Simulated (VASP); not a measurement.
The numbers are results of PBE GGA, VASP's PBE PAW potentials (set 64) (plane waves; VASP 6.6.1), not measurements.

Input for VASP

File POSCAR:
```
NaI(100) slab
1.0
  4.6131967586   0.0000000000   0.0000000000
  0.0000000000   4.6131967586   0.0000000000
  0.0000000000   0.0000000000  34.6974338173
Na I
6 6
Direct
  0.0000000000   0.5000000000   0.2683615403
  0.5000000000   0.0000000000   0.3573541448
  0.0000000000   0.5000000000   0.4532645074
  0.5000000000   0.0000000000   0.5467354926
  1.0000000000   0.5000000000   0.6426458552
  0.5000000000   0.0000000000   0.7316384597
  0.0000000000   0.5000000000   0.3597606407
  0.5000000000   0.0000000000   0.2623586167
  0.0000000000   0.5000000000   0.5472037110
  0.5000000000   0.0000000000   0.4527962890
  0.0000000000   0.5000000000   0.7376413833
  0.5000000000   0.0000000000   0.6402393593
```

**KPOINTS**
```
Automatic mesh
0
Gamma
5 5 1
0 0 0
```

### INCAR
```
# general
SYSTEM   =  NaI(100) slab
PREC     =  Normal
ENCUT    =  400
LREAL    =  F
LASPH    =  T

# electronic loop
EDIFF    =  1E-6
NELM     =  100
NELMIN   =  4
ALGO     =  Normal
LMAXMIX  =  4

# smearing
ISMEAR   =  0
SIGMA    =  0.05

# functional
GGA      =  PE

# output
LWAVE    =  F
LCHARG   =  F
LORBIT   =  11
LVHAR    =  T

# other
LDIPOL   =  T
IDIPOL   =  3
DIPOL    =  0.5 0.5 0.5
```

POTCAR, in this order: Na_pv I (PBE.64 set). Program: vasp_std. Read from the step before: WAVECAR.

Output

File OSZICAR:
```
       N       E                     dE             d eps       ncg     rms          rms(c)
DAV:   1    -0.320875555427E+02   -0.32088E+02   -0.26642E-04   720   0.661E-02    0.288E-02
DAV:   2    -0.320875448447E+02    0.10698E-04   -0.75393E-05   574   0.278E-02    0.147E-02
DAV:   3    -0.320875376744E+02    0.71703E-05   -0.59168E-06   532   0.101E-02    0.129E-02
DAV:   4    -0.320875298879E+02    0.77864E-05   -0.15713E-05   540   0.157E-02    0.598E-03
DAV:   5    -0.320875304346E+02   -0.54668E-06   -0.77927E-06   602   0.821E-03
   1 F= -.32087530E+02 E0= -.32087530E+02  d E =-.120268E-12
```

File OUTCAR:
```
------------------------ aborting loop because EDIFF is reached ----------------------------------------
  FORCE on cell =-STRESS in cart. coord.  units (eV):
  Direction    XX          YY          ZZ          XY          YZ          ZX
  --------------------------------------------------------------------------------------
  Total       -1.0394888     -1.0394888     -0.3309560      0.0000000     -0.0000000      0.0000000
  in kB       -2.2554286     -2.2554286     -0.7180911      0.0000000     -0.0000000      0.0000000
  external PRESSURE =      -1.7429828 kB  Pullay stress =       0.0000000 kB
  volume of cell :      738.42
      direct lattice vectors                 reciprocal lattice vectors
     4.613196759  0.000000000  0.000000000     0.216769423  0.000000000  0.000000000
     0.000000000  4.613196759  0.000000000     0.000000000  0.216769423  0.000000000
     0.000000000  0.000000000 34.697433817     0.000000000  0.000000000  0.028820575
 POSITION                                       TOTAL-FORCE (eV/Angst)
 -----------------------------------------------------------------------------------
      0.00000      2.30660      9.31146         0.000000      0.000000     -0.001659
      2.30660      0.00000     12.39927         0.000000      0.000000     -0.013827
      0.00000      2.30660     15.72712        -0.000000      0.000000      0.024361
      2.30660      0.00000     18.97032         0.000000      0.000000     -0.024361
      0.00000      2.30660     22.29816        -0.000000      0.000000      0.013827
      2.30660      0.00000     25.38598        -0.000000      0.000000      0.001659
      0.00000      2.30660     12.48277        -0.000000      0.000000     -0.014776
      2.30660      0.00000      9.10317        -0.000000     -0.000000      0.012733
      0.00000      2.30660     18.98656        -0.000000      0.000000      0.013899
      2.30660      0.00000     15.71087        -0.000000     -0.000000     -0.013899
      0.00000      2.30660     25.59426        -0.000000      0.000000     -0.012733
      2.30660      0.00000     22.21466         0.000000      0.000000      0.014776
 -----------------------------------------------------------------------------------
    total drift:                                0.000000      0.000000     -0.000000
  FREE ENERGIE OF THE ION-ELECTRON SYSTEM (eV)
  ---------------------------------------------------
  free  energy   TOTEN  =       -32.0875304346 eV

  energy  without entropy=      -32.0875304346  energy(sigma->0) =      -32.08753043

 total charge

# of ion       s       p       d       tot
------------------------------------------
    1        0.040   5.968   0.000   6.007
    2        0.040   5.970   0.000   6.010
    3        0.041   5.970   0.000   6.011
    4        0.041   5.970   0.000   6.011
    5        0.040   5.970   0.000   6.010
    6        0.040   5.968   0.000   6.007
    7        1.494   2.853   0.002   4.349
    8        1.493   2.839   0.002   4.334
    9        1.494   2.849   0.002   4.345
   10        1.494   2.849   0.002   4.345
   11        1.493   2.839   0.002   4.334
   12        1.494   2.853   0.002   4.349
--------------------------------------------------
tot          9.203  52.898   0.013  62.114
```
(Selected blocks of OUTCAR.)

### OUTCAR
```
 val. band max:       -2.2442436700   @ k =   0.0000   0.0000   0.0000

 cond. band min:       1.3965746476   @ k =   0.0000   0.0000   0.0000


 Fermi energy:        -2.0009783421

 k-point     1 :       0.0000    0.0000    0.0000
  band No.  band energies     occupation
      1     -24.8900      2.00000
      2     -24.8899      2.00000
      3     -24.8626      2.00000
      4     -24.8626      2.00000
      5     -24.8626      2.00000
      6     -24.8626      2.00000
      7     -24.7079      2.00000
      8     -24.7079      2.00000
      9     -24.7078      2.00000
     10     -24.7078      2.00000
     11     -24.7030      2.00000
     12     -24.7029      2.00000
     13     -24.6601      2.00000
     14     -24.6584      2.00000
     15     -24.6572      2.00000
     16     -24.6572      2.00000
     17     -24.6564      2.00000
     18     -24.6564      2.00000
     19     -13.1584      2.00000
     20     -13.1184      2.00000
     21     -12.9761      2.00000
     22     -12.8494      2.00000
     23     -12.8011      2.00000
     24     -12.7885      2.00000
     25      -3.9714      2.00000
     26      -3.7939      2.00000
     27      -3.4067      2.00000
     28      -2.9693      2.00000
     29      -2.8913      2.00000
     30      -2.8913      2.00000
     31      -2.8044      2.00000
     32      -2.8044      2.00000
     33      -2.6236      2.00000
     34      -2.6036      2.00000
     35      -2.6036      2.00000
     36      -2.4435      2.00000
     37      -2.4435      2.00000
     38      -2.3486      2.00000
     39      -2.3486      2.00000
     40      -2.3272      2.00000
     41      -2.2442      2.00000
     42      -2.2442      2.00000
     43       1.3966      0.00000
     44       1.6489      0.00000
     45       2.1788      0.00000
     46       2.3576      0.00000
     47       2.6998      0.00000
     48       2.7475      0.00000
     49       3.4556      0.00000
     50       3.4673      0.00000

...
```

Unless said otherwise, spin-orbit coupling is left out, though it shifts the bands of the heavy elements here.

The cell is a thin slab with vacuum, built from NaI (rock salt): (100) face.
